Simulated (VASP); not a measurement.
Shape and ions are relaxed at each volume.

Energy against volume of MnO2 (rutile). All values below come from vdW-DF2, VASP's PBE PAW potentials (set 64) (plane waves; VASP 6.6.1).

| V (Å³/atom) | E (eV/atom) |
|---|---|
| 9.257 | -5.64013 |
| 9.553 | -5.66037 |
| 9.848 | -5.66684 |
| 10.144 | -5.66175 |
| 10.439 | -5.64699 |

Fit a third-order Birch-Murnaghan equation of state.

```json
{
  "volume_per_atom": "9.86 Å³/atom",
  "bulk_modulus": "207 GPa",
  "pressure_derivative_of_the_bulk_modulus": "4.90"
}
```

The compound is MnO2 in the rutile structure. It was relaxed first, which changed the volume by +6 %.
